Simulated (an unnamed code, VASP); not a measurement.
# GeSe in two plane-wave programs, part 2 of 2

One calculation is typed for both programs; each brings its own data sets. How far apart do they land? The cell is generated by rule, not measured, and may not be a known phase. The cell is taken from a series of runs on this material, whose earlier steps may have relaxed, scaled, displaced or heated it; both programs get it as it stands.

VASP 6.6.1 and the unnamed code.

So far: Set-up; the unnamed code: relaxation of cell and atoms, PBEsol, pair 1; VASP: relaxation of cell and atoms, PBEsol, pair 1; Side by side; the unnamed code: relaxation of cell and atoms, PBEsol, pair 2.

## (6) VASP: relaxation of cell and atoms, PBEsol, pair 2

Level of this step: PBEsol; plane waves and PAW (Ge_d, Se); invented cell (VASP).

The same cell, functional, mesh and smearing now go to VASP, with its own data sets.

File INCAR:

```
SYSTEM = GeSe
PREC = Accurate
ENCUT = 500
EDIFF = 1E-07
NELM = 120
ISMEAR = 1
SIGMA = 0.15
LREAL = .FALSE.
ALGO = Normal
GGA = PS
NBANDS = 26
LORBIT = 11
LWAVE = .FALSE.
LCHARG = .FALSE.
ISIF = 3
IBRION = 2
NSW = 80
EDIFFG = -0.005
LASPH = .TRUE.
GGA_COMPAT = .FALSE.
NELMIN = 4
KPAR = 2
```

File POSCAR:

```
GeSe
1.0
    3.8511210000      0.0000000000      0.0000000000
   -1.9255600000      3.3351680000      0.0000000000
    0.0000000000      0.0000000000      6.8533280000
Ge Se
2 2
Direct
    0.0000000000      0.0000000000      0.5000000000
    0.0000000000      0.0000000000      0.0000000000
    0.6666665435      0.3333334333      0.7500000000
    0.3333331968      0.6666665667      0.2500000000
```

File KPOINTS:

```
Automatic mesh
0
Gamma
12 12 6
0 0 0
```

Potentials, in the order of the species: Ge_d and Se (PBE family, release 64).

Command:

```bash
$ mpirun -np 2 vasp_std
```

Numbers of over 12 decimals in the logs are rounded to 6 here.

What it wrote:

```text
[banner, memory and clock lines left out]
running    2 mpi-ranks, on    1 nodes
[...]
[... a notice as in an earlier step ...]

 LDA part: xc-table for (Slater+PW92), standard interpolation
 POSCAR, INCAR and KPOINTS ok, starting setup
[...]
entering main loop
       N       E                     dE             d eps       ncg     rms          rms(c)
DAV:   1     0.317240215442E+03    0.31724E+03   -0.19405E+04  4602   0.320E+03
DAV:   2     0.337977173081E+02   -0.28344E+03   -0.27672E+03  4056   0.669E+02
DAV:   3    -0.160671237943E+02   -0.49865E+02   -0.48959E+02  4858   0.168E+02
DAV:   4    -0.183604739508E+02   -0.22934E+01   -0.22797E+01  4612   0.390E+01
[...]
DAV:  12    -0.182289507873E+02    0.48048E-06   -0.16127E-06  4374   0.110E-02    0.186E-03
DAV:  13    -0.182289505839E+02    0.20339E-06   -0.17125E-07  2886   0.280E-03    0.111E-03
DAV:  14    -0.182289505552E+02    0.28713E-07   -0.50519E-08  2224   0.270E-03
   1 F= -.18228951E+02 E0= -.18228863E+02  d E =-.182290E+02
[... from here on, the cycles between the ionic steps are left out ...]
   2 F= -.18229137E+02 E0= -.18229007E+02  d E =-.186030E-03
   3 F= -.18229180E+02 E0= -.18229002E+02  d E =-.229210E-03
   4 F= -.18229304E+02 E0= -.18229061E+02  d E =-.124566E-03
   5 F= -.18229347E+02 E0= -.18229020E+02  d E =-.167015E-03
[...]
reached required accuracy - stopping structural energy minimisation
```

OUTCAR, selected parts (step 6):

```text
  Total        0.0010495      0.0010495     -0.0169980      0.0000000      0.0000000      0.0000000
  in kB        0.0191243      0.0191243     -0.3097350      0.0000000      0.0000000      0.0000000
  external PRESSURE =      -0.0904954 kB  Pullay stress =       0.0000000 kB

 POSITION                                       TOTAL-FORCE (eV/Angst)
 -----------------------------------------------------------------------------------
     -0.00000      0.00000      3.44503         0.000000     -0.000000     -0.000000
     -0.00000      0.00000      0.00000         0.000000     -0.000000     -0.000000
      1.91934      1.10813      5.16755         0.000000     -0.000000      0.000000
     -0.00000      2.21626      1.72252        -0.000000      0.000000     -0.000000
 -----------------------------------------------------------------------------------
    total drift:                                0.000298     -0.000000      0.000000

  FREE ENERGIE OF THE ION-ELECTRON SYSTEM (eV)
  ---------------------------------------------------
  free  energy   TOTEN  =       -18.2293467797 eV

  energy  without entropy=      -18.2283671513  energy(sigma->0) =      -18.22902024

[... 1 part as in an earlier step ...]

[... 3 further parts left out ...]
[key lines of the parts left out:]
E-fermi :   5.2996
```

## (7) Differences

What differs besides the data sets and the points named for the pairs above, as far as they apply: the data sets hold 60 valence electrons in the unnamed code (on its default PAW (the set named soft_2) files) and 40 in VASP. Total energies have different zeros and are not compared.

Compared:

```csv
quantity,unnamed code,VASP,difference
volume (Å³),87.88,87.93,-0.05 %
"edge a after relaxation, in the typed setting (Å)",3.840,3.839,+0.02 %
"edge c after relaxation, in the typed setting (Å)",6.883,6.890,-0.10 %
```

## (8) VASP: relaxation of cell and atoms, PBEsol, pair 3

The relaxed volume is the usual yardstick between codes: in a stiff, nearly cubic crystal its relative difference is about their pressure difference at one cell divided by the bulk modulus. Its start cell is another than that of the pair before, and may be another structure of the material.

INCAR is that of step 6.

File POSCAR:

```
GeSe
1.0
    3.7585650000      0.0000000000      0.0000000000
   -1.8792820000      3.2550130000      0.0000000000
    0.0000000000      0.0000000000      7.6485120000
Ge Se
2 2
Direct
    0.0000000000      0.0000000000      0.4684976633
    0.0000000000      0.0000000000      0.9684976633
    0.6666664381      0.3333332309      0.7815024674
    0.3333331422      0.6666664619      0.2815024674
```

KPOINTS is that of step 6.

Command:

```bash
$ mpirun -np 2 vasp_std
```

What it wrote:

```text
[... set-up lines as in an earlier step ...]
 entering main loop
       N       E                     dE             d eps       ncg     rms          rms(c)
DAV:   1     0.313926433722E+03    0.31393E+03   -0.18563E+04  4556   0.320E+03
DAV:   2     0.328939530006E+02   -0.28103E+03   -0.27472E+03  4032   0.652E+02
DAV:   3    -0.162813491208E+02   -0.49175E+02   -0.48400E+02  4874   0.170E+02
DAV:   4    -0.184674186954E+02   -0.21861E+01   -0.21775E+01  4558   0.389E+01
[...]
DAV:  11    -0.183389400908E+02   -0.70233E-05   -0.19393E-05  5130   0.404E-02    0.527E-03
DAV:  12    -0.183389393631E+02    0.72766E-06   -0.26973E-06  4084   0.105E-02    0.394E-03
DAV:  13    -0.183389393787E+02   -0.15588E-07   -0.48083E-07  3718   0.458E-03
   1 F= -.18338939E+02 E0= -.18338949E+02  d E =-.183389E+02
[... from here on, the cycles between the ionic steps are left out ...]
   2 F= -.18339148E+02 E0= -.18339164E+02  d E =-.208377E-03
   3 F= -.18339148E+02 E0= -.18339163E+02  d E =-.208462E-03
   4 F= -.18339148E+02 E0= -.18339164E+02  d E =-.208571E-03
   5 F= -.18339260E+02 E0= -.18339287E+02  d E =-.111810E-03
   6 F= -.18339329E+02 E0= -.18339391E+02  d E =-.180840E-03
   7 F= -.18339331E+02 E0= -.18339388E+02  d E =-.183143E-03
   8 F= -.18339376E+02 E0= -.18339434E+02  d E =-.448053E-04
   9 F= -.18339407E+02 E0= -.18339466E+02  d E =-.756735E-04
  10 F= -.18339430E+02 E0= -.18339495E+02  d E =-.987602E-04
  11 F= -.18339388E+02 E0= -.18339449E+02  d E =0.421215E-04
  12 F= -.18339439E+02 E0= -.18339503E+02  d E =-.947937E-05
[...]
reached required accuracy - stopping structural energy minimisation
```

Hardware: 2 MPI ranks of Intel Xeon Platinum 8488C (Sapphire Rapids), shared host.

OUTCAR, selected parts (step 8):

```text
  Total       -0.0044260     -0.0044260     -0.0035460     -0.0000000      0.0000000      0.0000000
  in kB       -0.0760842     -0.0760842     -0.0609567     -0.0000000      0.0000000      0.0000000
  external PRESSURE =      -0.0710417 kB  Pullay stress =       0.0000000 kB

 POSITION                                       TOTAL-FORCE (eV/Angst)
 -----------------------------------------------------------------------------------
     -0.00000      0.00000      3.57162         0.000000     -0.000000     -0.001784
     -0.00000      0.00000      7.37454         0.000000     -0.000000     -0.001784
      1.88081      1.08589      5.93567        -0.000000      0.000000      0.001784
      0.00000      2.17177      2.13275         0.000000     -0.000000      0.001784
 -----------------------------------------------------------------------------------
    total drift:                                0.000305      0.000305      0.000519

  FREE ENERGIE OF THE ION-ELECTRON SYSTEM (eV)
  ---------------------------------------------------
  free  energy   TOTEN  =       -18.3394393332 eV

  energy  without entropy=      -18.3396301854  energy(sigma->0) =      -18.33950295

[... 2 parts as in an earlier step ...]

[... 2 further parts left out ...]
[key lines of the parts left out:]
E-fermi :   4.9091
```

## (9) the unnamed code: relaxation of cell and atoms, PBEsol, pair 3

The same cell, functional, mesh and smearing now go to the unnamed code, which takes its cutoff from its data sets.

The cell is taken from a series of runs on this material, whose earlier steps may have relaxed, scaled, displaced or heated it; both programs get it as it stands.

File input.yaml:

```yaml
crystal:
  lattice:
    - [3.7585648637, 0.0, 0.0]
    - [-1.8792824319, 3.2550126538, 0.0]
    - [0.0, 0.0, 7.6485122043]
  atoms:
    - { symbol: Ge, position: [0.0, 0.0, 0.4684975938] }
    - { symbol: Ge, position: [0.0, 0.0, 0.9684975938] }
    - { symbol: Se, position: [0.6666666667, 0.3333333333, 0.7815024062] }
    - { symbol: Se, position: [0.3333333333, 0.6666666667, 0.2815024062] }
kpoints:
  mp_grid: { grid: [12, 12, 6] }
hamiltonian:
  xc: pbesol
scf:
  occupations: { method: methfessel_paxton, width: 0.15 }
output:
  forces: true
  stress: true
  eigenvalues: true
relax:
  adjacent_minimum: "off"
  f_tol: 0.001
  max_steps: 60
  cell: { stress_tol: 0.01 }
```

Command:

```bash
$ dft run input.yaml --threads 4 --pin off --max-ram 7168MiB --backend cpu --events-out ev --progress --plain --runs-dir out
```

What it wrote:

```text
[...]
Crystal: 4 atoms, lattice volume = 93.573 Å³
Basis set: ecut = 420 eV, 1813 PW (Γ), exchange–correlation on 54×54×108 points (8 copies of the dense FFT grid, shifted against one another)
Bands: 36, of which v1, the nominal top of the filled ones, is band 30 counted from 1 (29 counted from 0)
Symmetry: 12 space group operations
[...]
k-points: 76 of 864 (time reversal used)
[...]
--- Relaxed structure (5 steps of the walk, 5 accepted, 1 SCFs on fresh bases) ---
[...]
cell:  # Å, volume = 93.3803 Å³
    - [3.758691, 2.8868566230215346e-11, 1.4575092544071534e-19]
    - [-1.879346, 3.255122, 0]
    - [2.9659664591046335e-19, 0, 7.632226]
  atoms:
    - { symbol: Ge, position: [0, 0, 0.468992] }
    - { symbol: Ge, position: [0, 0, 0.968992] }
    - { symbol: Se, position: [0.666667, 0.333333, 0.781008] }
    - { symbol: Se, position: [0.333333, 0.666667, 0.281008] }
[key lines of the parts left out:]
SCF converged after 5 iterations
Free energy (F): -19356.181786 eV
Fermi energy:    9.095489 eV
P = ⅓ Tr σ = -0.0038 GPa (-0.038 kbar)
```

The job ended after 57 s (4 threads of Arm Neoverse N1, shared host; peak memory 0.54 GiB).

## (10) Differences

What differs besides the data sets and the points named for the pairs above, as far as they apply: the data sets hold 60 valence electrons in the unnamed code (on its default PAW (the set named soft_2) files) and 40 in VASP. Total energies have different zeros and are not compared.

The two programs side by side:

```csv
quantity,unnamed code,VASP,difference
volume (Å³),93.38,93.20,+0.19 %
"edge a after relaxation, in the typed setting (Å)",3.759,3.762,-0.08 %
"edge c after relaxation, in the typed setting (Å)",7.632,7.606,+0.35 %
```

## (11) Summary of results

```json
{"difference in volume (relaxation of cell and atoms, PBEsol, pair 1)": "-0.044 %", "difference in edge c after relaxation, in the typed setting (relaxation of cell and atoms, PBEsol, pair 2)": "-0.097 %", "difference in edge c after relaxation, in the typed setting (relaxation of cell and atoms, PBEsol, pair 3)": "0.35 %"}
```

What this shows: The difference in edge c after relaxation, in the typed setting is 0.35 % (relaxation of cell and atoms, PBEsol, pair 3), within the 1.2 % picked in this series as the mark of a large difference, as far as the stopping tolerances let one tell. The data sets hold unlike numbers of valence electrons (30 in the unnamed code and 20 in VASP and 60 in the unnamed code and 40 in VASP), so part of the differences may come from the potentials. 2 further pairs of this series are not shown here. How closely two codes agree says nothing of how well the functional describes the real material.

[Lines on the potential files, build, host, timing and source positions are cut from VASP's logs without a mark.]

[Logs are printed without paths, hosts, clocks, repeated set-up lines and the standing remarks that a program may print on its own settings, such as how far it seeks lower states.]

[Hosts, paths, dates, database ids (printed as entryN), source tags and the programs' standing remarks are cut or masked in the printed files.]

[VASP runs that did not converge can be left out without a line of their own.]
